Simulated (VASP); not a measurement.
# TiCdS3 (Pm-3m) in VASP: single point with LDA

Aim: the single point of TiCdS3 with LDA.

Everything below comes from runs of VASP 6.6.1. Logs are shortened: lines on timing, memory, paths and dates and some standing lists are left out, and cuts for length are marked.

### Step 1. Starting point

The structure is cubic, space group Pm-3m (No. 221). The conventional cell has a = 4.753 Å, b = 4.753 Å, c = 4.753 Å, α = 90.00°, β = 90.00°, γ = 90.00°. Around Cd (site symmetry m-3m) lie 12 S at 3.36 Å. Around Ti (site symmetry m-3m) lie 6 S at 2.38 Å. S (site symmetry 4/mmm) has 2 Ti at 2.38 Å as nearest neighbours.

The cell was built by a generator and needn't be a form met in nature.

### Step 2. Single point, LDA

INCAR reads:

```
SYSTEM = TiCdS3
PREC     = Accurate       ! precision mode
ENCUT    = 520            ! plane-wave cutoff, eV
EDIFF    = 1E-6           ! SCF threshold, eV
ISMEAR   = 0              ! smearing method
SIGMA    = 0.1            ! smearing width, eV
LREAL    = .FALSE.        ! projectors in reciprocal space
LASPH    = .TRUE.         ! aspherical terms in the spheres
NELM     = 80             ! most SCF steps
ALGO     = Normal         ! electronic algorithm
ISIF     = 2              ! what is computed and relaxed
LWAVE    = .FALSE.        ! write WAVECAR
LCHARG   = .FALSE.        ! write CHGCAR
NBANDS   = 29             ! bands
```

KPOINTS reads:

```
regular mesh
0
G
  4 4 4
  0 0 0
```

POSCAR reads:

```
TiCdS3
1.0
    4.7530000000      0.0000000000      0.0000000000
    0.0000000000      4.7530000000      0.0000000000
    0.0000000000      0.0000000000      4.7530000000
Cd Ti S
1 1 3
Direct
    0.0000000000      0.0000000000      0.0000000000
    0.5000000000      0.5000000000      0.5000000000
    0.5000000000      0.5000000000      0.0000000000
    0.5000000000      0.0000000000      0.5000000000
    0.0000000000      0.5000000000      0.5000000000
```

Potentials or basis: VASP PAW LDA potentials, release 64 (Cd, Ti_sv, S).

Command:

```sh
$ cat potpaw_LDA.64/Cd/POTCAR potpaw_LDA.64/Ti_sv/POTCAR potpaw_LDA.64/S/POTCAR > POTCAR
$ mpirun -np 1 vasp_std > vasp.out
```

OUTCAR:

```text
SYSTEM = TiCdS3
   PREC = Accurate
   ENCUT = 520
   EDIFF = 1E-6
   ISMEAR = 0
   LREAL = .FALSE.
   LASPH = .TRUE.
   NELM = 80
   ISIF = 2

 ion  position               nearest neighbor table
   1  0.000  0.000  0.000-
   2  0.500  0.500  0.500-   3 2.38   4 2.38   5 2.38   3 2.38   4 2.38   5 2.38
   3  0.500  0.500  0.000-   2 2.38   2 2.38
   4  0.500  0.000  0.500-   2 2.38   2 2.38
   5  0.000  0.500  0.500-   2 2.38   2 2.38

  LATTYP: Found a simple cubic cell.
 ALAT       =     4.7530000000

  Lattice vectors:

 A1 = (   4.7530000000,   0.0000000000,   0.0000000000)
 A2 = (   0.0000000000,   4.7530000000,   0.0000000000)
 A3 = (   0.0000000000,   0.0000000000,   4.7530000000)

Analysis of symmetry for initial positions (statically):
=====================================================================
 Subroutine PRICEL returns:
 Original cell was already a primitive cell.

 Routine SETGRP: Setting up the symmetry group for a
 simple cubic supercell.

 Subroutine GETGRP returns: Found 48 space group operations
[... 9 lines left out ...]

 Routine SETGRP: Setting up the symmetry group for a
 simple cubic supercell.

 Subroutine GETGRP returns: Found 48 space group operations
[... 11 lines left out ...]
                                     Primitive cell

  volume of cell :     107.3751

  direct lattice vectors                    reciprocal lattice vectors
     4.753000000  0.000000000  0.000000000     0.210393436  0.000000000  0.000000000
     0.000000000  4.753000000  0.000000000     0.000000000  0.210393436  0.000000000
     0.000000000  0.000000000  4.753000000     0.000000000  0.000000000  0.210393436

  length of vectors
     4.753000000  4.753000000  4.753000000     0.210393436  0.210393436  0.210393436

  position of ions in fractional coordinates (direct lattice)
     0.000000000  0.000000000  0.000000000
     0.500000000  0.500000000  0.500000000
     0.500000000  0.500000000  0.000000000
     0.500000000  0.000000000  0.500000000
     0.000000000  0.500000000  0.500000000

  ion indices of the primitive-cell ions
   primitive index   ion index
                 1           1
                 2           2
                 3           3
                 4           4
                 5           5

----------------------------------------------------------------------------------------

 KPOINTS: regular mesh

Automatic generation of k-mesh.
 Grid dimensions read from file:
 generate k-points for:    4    4    4

 Generating k-lattice:

  Cartesian coordinates                     Fractional coordinates (reciprocal lattice)
     0.052598359  0.000000000  0.000000000     0.250000000  0.000000000  0.000000000
     0.000000000  0.052598359  0.000000000     0.000000000  0.250000000  0.000000000
     0.000000000  0.000000000  0.052598359     0.000000000  0.000000000  0.250000000

  Length of vectors
     0.052598359  0.052598359  0.052598359

  Shift w.r.t. Gamma in fractional coordinates (k-lattice)
     0.000000000  0.000000000  0.000000000

 Subroutine IBZKPT returns following result:
 ===========================================

 Found     10 irreducible k-points:

 Following reciprocal coordinates:
            Coordinates               Weight
  0.000000  0.000000  0.000000      1.000000
  0.250000  0.000000  0.000000      6.000000
  0.500000  0.000000  0.000000      3.000000
  0.250000  0.250000  0.000000     12.000000
  0.500000  0.250000  0.000000     12.000000
  0.500000  0.500000  0.000000      3.000000
  0.250000  0.250000  0.250000      8.000000
  0.500000  0.250000  0.250000     12.000000
  0.500000  0.500000  0.250000      6.000000
  0.500000  0.500000  0.500000      1.000000
   k-points           NKPTS =     10   k-points in BZ     NKDIM =     10   number of bands    NBANDS=     29
   number of dos      NEDOS =    301   number of ions     NIONS =      5
   total plane-waves  NPLWV =  46656
   dimension x,y,z NGX =    36 NGY =   36 NGZ =   36
   dimension x,y,z NGXF=    72 NGYF=   72 NGZF=   72
   ions per type =               1   1   3
   NGX,Y,Z   is equivalent  to a cutoff of  12.59, 12.59, 12.59 a.u.
   NGXF,Y,Z  is equivalent  to a cutoff of  25.18, 25.18, 25.18 a.u.
 SYSTEM =  TiCdS3
   PREC   = accura    normal or accurate (medium, high low for compatibility)
   ISTART =      0    job   : 0-new  1-cont  2-samecut
   ICHARG =      2    charge: 1-file 2-atom 10-const
   ISPIN  =      1    spin polarized calculation?
   LNONCOLLINEAR =      F non collinear calculations
   LSORBIT =      F    spin-orbit coupling
   LASPH  =      T    aspherical Exc in radial PAW
   ENCUT  =  520.0 eV  38.22 Ry    6.18 a.u.   8.84  8.84  8.84*2*pi/ulx,y,z
   NELM   =     80;   NELMIN=  2; NELMDL= -5     # of ELM steps
   EDIFF  = 0.1E-05   stopping-criterion for ELM
   LREAL  =      F    real-space projection
   EDIFFG = 0.1E-04   stopping-criterion for IOM
   NSW    =      0    number of steps for IOM
   IBRION =     -1    ionic relax: 0-MD 1-quasi-New 2-CG
   NFREE  =      0    steps in history (QN), initial steepest desc. (CG)
   ISIF   =      2    stress and relaxation
   ISYM   =      2    0-nonsym 1-usesym 2-fastsym
   POTIM  = 0.5000    time-step for ionic-motion
   TEBEG  =    0.0;   TEEND  =   0.0 temperature during run
   PSTRESS=    0.0 pullay stress
   NELECT =      42.0000    total number of electrons
   NUPDOWN=      -1.0000    fix difference up-down
   EMIN   =  10.00;   EMAX   =-10.00  energy-range for DOS
   EFERMI =   0.00;   METHOD = LEGACY
   ISMEAR =     0;   SIGMA  =   0.10  broadening in eV -4-tet -1-fermi 0-gaus
   EFERMI_NEDOS =   21; number of points for ismear=-14 and -15
   IALGO  =     38    algorithm
   IMIX   =      4    mixing-type and parameters
     AMIX     =   0.40;   BMIX     =  1.00
     AMIX_MAG =   1.60;   BMIX_MAG =  1.00
  volume/ion in A,a.u.               =      21.48       144.92
  Fermi-wavevector in a.u.,A,eV,Ry     =   1.197265  2.262502 19.503167  1.433442
  Thomas-Fermi vector in A             =   2.333184
   LORBIT       =      0    0 simple, 1 ext, 2 COOP (PROOUT), +10 PAW based schemes
   GGA     = CA    functional components
   LHFCALC =     F    Hartree Fock is set to
   AEXX    =    0.0000 exact exchange contribution
   IVDW    =     0    specifies the selected vdW correction
   LEPSILON=     F    determine dielectric tensor
   LRPA    =     F    only Hartree local field effects (RPA)
 non-spin polarized calculation
 Gauss-broadening in eV      SIGMA  =   0.10
  energy-cutoff  :      520.00
  volume of cell :      107.38
 maximum number of plane-waves:      2945
 NGX is ok and might be reduce to    36
   NGX = 17   NGY = 17   NGZ = 17

 number of electron      42.0000016 magnetization

 Free energy of the ion-electron system (eV)
  ---------------------------------------------------
  ext. energy  EPLUGINS =         0.00000000
  ---------------------------------------------------
  free energy    TOTEN  =       -26.34798274 eV

  energy without entropy =      -26.33317040  energy(sigma->0) =      -26.34057657

 E-fermi :   3.5046     XC(G=0): -10.1996

 val. band max:        3.3868269786   @ k =   0.5000   0.2500   0.2500
 cond. band min:       3.5176863625   @ k =   0.2500   0.2500   0.2500
 fundamental gap:      0.1308593839
 Fermi energy:         3.5045724104

 k-point     1 :       0.0000    0.0000    0.0000
  band No.  band energies     occupation
      1     -53.2497      2.00000
      2     -29.8898      2.00000
      3     -29.8898      2.00000
      4     -29.8898      2.00000
      5      -9.5730      2.00000
      6      -7.9029      2.00000
[... 21 lines left out ...]
     28       9.8595      0.00000
     29       9.8595      0.00000

 k-point     2 :       0.2500    0.0000    0.0000
  band No.  band energies     occupation
      1     -53.2496      2.00000
      2     -29.8930      2.00000
      3     -29.8897      2.00000
      4     -29.8897      2.00000
      5      -9.3508      2.00000
      6      -8.0156      2.00000
[... 21 lines left out ...]
     28       8.5280      0.00000
     29       9.6104      0.00000

 k-point     3 :       0.5000    0.0000    0.0000
  band No.  band energies     occupation
      1     -53.2495      2.00000
      2     -29.8963      2.00000
      3     -29.8896      2.00000
      4     -29.8896      2.00000
      5      -9.0389      2.00000
      6      -8.2231      2.00000
[... 21 lines left out ...]
     28       7.3199      0.00000
     29       9.0072      0.00000

 k-point     4 :       0.2500    0.2500    0.0000
  band No.  band energies     occupation
      1     -53.2495      2.00000
      2     -29.8930      2.00000
      3     -29.8930      2.00000
      4     -29.8896      2.00000
      5      -9.1317      2.00000
      6      -8.0139      2.00000
[... 21 lines left out ...]
     28       8.1210      0.00000
     29       8.6927      0.00000

 k-point     5 :       0.5000    0.2500    0.0000
  band No.  band energies     occupation
      1     -53.2495      2.00000
      2     -29.8962      2.00000
      3     -29.8929      2.00000
      4     -29.8895      2.00000
      5      -8.8213      2.00000
      6      -8.1700      2.00000
[... 21 lines left out ...]
     28       8.0566      0.00000
     29       8.3936      0.00000

 k-point     6 :       0.5000    0.5000    0.0000
  band No.  band energies     occupation
      1     -53.2494      2.00000
      2     -29.8961      2.00000
      3     -29.8961      2.00000
      4     -29.8894      2.00000
      5      -8.4971      2.00000
      6      -8.1144      2.00000
[... 21 lines left out ...]
     28       9.0826      0.00000
     29       9.0826      0.00000

 k-point     7 :       0.2500    0.2500    0.2500
  band No.  band energies     occupation
      1     -53.2495      2.00000
      2     -29.8929      2.00000
      3     -29.8929      2.00000
      4     -29.8929      2.00000
      5      -8.9172      2.00000
      6      -7.9920      2.00000
[... 21 lines left out ...]
     28       7.4480      0.00000
     29       9.7256      0.00000

 k-point     8 :       0.5000    0.2500    0.2500
  band No.  band energies     occupation
      1     -53.2494      2.00000
      2     -29.8962      2.00000
      3     -29.8928      2.00000
      4     -29.8928      2.00000
      5      -8.6116      2.00000
      6      -8.1338      2.00000
[... 21 lines left out ...]
     28       8.5337      0.00000
     29       8.9229      0.00000

 k-point     9 :       0.5000    0.5000    0.2500
  band No.  band energies     occupation
      1     -53.2493      2.00000
      2     -29.8961      2.00000
      3     -29.8961      2.00000
      4     -29.8927      2.00000
      5      -8.2999      2.00000
      6      -8.0966      2.00000
[... 21 lines left out ...]
     28       9.4153      0.00000
     29       9.7784      0.00000

 k-point    10 :       0.5000    0.5000    0.5000
  band No.  band energies     occupation
      1     -53.2492      2.00000
      2     -29.8960      2.00000
      3     -29.8960      2.00000
      4     -29.8960      2.00000
      5      -8.0786      2.00000
      6      -8.0786      2.00000
[... 21 lines left out ...]
     28      10.5323      0.00000
     29      10.5323      0.00000

------------------------ aborting loop because EDIFF is reached ----------------------------------------

  FORCE on cell =-STRESS in cart. coord.  units (eV):
  Direction    XX          YY          ZZ          XY          YZ          ZX
  --------------------------------------------------------------------------------------
  -------------------------------------------------------------------------------------
  Total       -4.0467175     -4.0467175     -4.0467175     -0.0000000      0.0000000      0.0000000
  in kB      -60.3823529    -60.3823529    -60.3823529     -0.0000000      0.0000000      0.0000000
  external PRESSURE =     -60.3823529 kB  Pullay stress =       0.0000000 kB

 VOLUME and BASIS-vectors are now :
 -----------------------------------------------------------------------------
  energy-cutoff  :      520.00
  volume of cell :      107.38
      direct lattice vectors                 reciprocal lattice vectors
     4.753000000  0.000000000  0.000000000     0.210393436  0.000000000  0.000000000
     0.000000000  4.753000000  0.000000000     0.000000000  0.210393436  0.000000000
     0.000000000  0.000000000  4.753000000     0.000000000  0.000000000  0.210393436

 POSITION                                       TOTAL-FORCE (eV/Angst)
 -----------------------------------------------------------------------------------
      0.00000      0.00000      0.00000         0.000000      0.000000      0.000000
      2.37650      2.37650      2.37650         0.000000      0.000000      0.000000
      2.37650      2.37650      0.00000         0.000000      0.000000      0.000000
      2.37650      0.00000      2.37650         0.000000      0.000000      0.000000
      0.00000      2.37650      2.37650         0.000000      0.000000      0.000000
 -----------------------------------------------------------------------------------
    total drift:                                0.000000      0.000000      0.000000

  FREE ENERGIE OF THE ION-ELECTRON SYSTEM (eV)
  ---------------------------------------------------
  free  energy   TOTEN  =       -26.3479827442 eV

  energy  without entropy=      -26.3331704006  energy(sigma->0) =      -26.34057657
```

It took 12 s on 1 thread of Intel Xeon 6975P-C (Granite Rapids), shared host; peak memory 0.19 GiB.

Results:

* Free energy: -26.3480 eV
* Pressure: -6.0 GPa
* Band gap on the k mesh: none (metal or under the smearing width)
